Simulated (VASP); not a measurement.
A convergence study with VASP on Mg$_{2}$Si (antifluorite): a few settings are varied, all else stays as given below, so the limit is that of these other settings. The cell's lengths are 1 % over those of the tabulated start and one atom is moved, so it is off equilibrium.

```yaml
crystal:
  lattice:
    - [0.00000, 3.20675, 3.20675]
    - [3.20675, 0.00000, 3.20675]
    - [3.20675, 3.20675, 0.00000]
  atoms:
    - { symbol: Mg, position: [0.25000, 0.25000, 0.25000] }
    - { symbol: Mg, position: [0.75000, 0.75000, 0.75000] }
    - { symbol: Si, position: [0.99055, 0.00945, 0.00945] }
```

Level of theory: PBE GGA, VASP's PBE PAW potentials (set 64) (plane waves; VASP 6.6.1). The last row used: LREAL = Auto, 600 eV cut-off, 5×5×5 Γ-centred mesh, Gaussian smearing of 0.050 eV, potentials Mg Si.

```json
[
 {"setting": "ENCUT = 300, LREAL = .FALSE., PREC = Normal", "E (eV/atom)": "-2.9477", "pressure (GPa)": "-1.31", "plane waves": "794"},
 {"setting": "ENCUT = 400, LREAL = .FALSE., PREC = Normal", "E (eV/atom)": "-2.9483", "pressure (GPa)": "-1.28", "plane waves": "1243"},
 {"setting": "ENCUT = 500, LREAL = .FALSE., PREC = Normal", "E (eV/atom)": "-2.9484", "pressure (GPa)": "-1.29", "plane waves": "1692"},
 {"setting": "ENCUT = 600, LREAL = .FALSE., PREC = Normal", "E (eV/atom)": "-2.9484", "pressure (GPa)": "-1.29", "plane waves": "2229"},
 {"setting": "ENCUT = 300, LREAL = .FALSE., PREC = Accurate", "E (eV/atom)": "-2.9477", "pressure (GPa)": "-1.31", "plane waves": "794"},
 {"setting": "ENCUT = 400, LREAL = .FALSE., PREC = Accurate", "E (eV/atom)": "-2.9483", "pressure (GPa)": "-1.28", "plane waves": "1243"},
 {"setting": "ENCUT = 500, LREAL = .FALSE., PREC = Accurate", "E (eV/atom)": "-2.9484", "pressure (GPa)": "-1.29", "plane waves": "1692"},
 {"setting": "ENCUT = 600, LREAL = .FALSE., PREC = Accurate", "E (eV/atom)": "-2.9484", "pressure (GPa)": "-1.29", "plane waves": "2229"},
 {"setting": "ENCUT = 300, LREAL = Auto, PREC = Normal", "E (eV/atom)": "-2.9484", "pressure (GPa)": "-1.31", "plane waves": "794"},
 {"setting": "ENCUT = 400, LREAL = Auto, PREC = Normal", "E (eV/atom)": "-2.9485", "pressure (GPa)": "-1.27", "plane waves": "1243"},
 {"setting": "ENCUT = 500, LREAL = Auto, PREC = Normal", "E (eV/atom)": "-2.9484", "pressure (GPa)": "-1.28", "plane waves": "1692"},
 {"setting": "ENCUT = 600, LREAL = Auto, PREC = Normal", "E (eV/atom)": "-2.9483", "pressure (GPa)": "-1.29", "plane waves": "2229"},
 {"setting": "ENCUT = 300, LREAL = Auto, PREC = Accurate", "E (eV/atom)": "-2.9480", "pressure (GPa)": "-1.31", "plane waves": "794"},
 {"setting": "ENCUT = 400, LREAL = Auto, PREC = Accurate", "E (eV/atom)": "-2.9486", "pressure (GPa)": "-1.28", "plane waves": "1243"},
 {"setting": "ENCUT = 500, LREAL = Auto, PREC = Accurate", "E (eV/atom)": "-2.9485", "pressure (GPa)": "-1.28", "plane waves": "1692"},
 {"setting": "ENCUT = 600, LREAL = Auto, PREC = Accurate", "E (eV/atom)": "-2.9485", "pressure (GPa)": "-1.29", "plane waves": "2229"}
]
```

Left out are rungs that failed or repeat a setting and relaxations that didn't move; long series are thinned to 24 rows.

The compound is Mg2Si in the antifluorite structure. The cell was not relaxed at this level, it is distorted from the ideal structure.
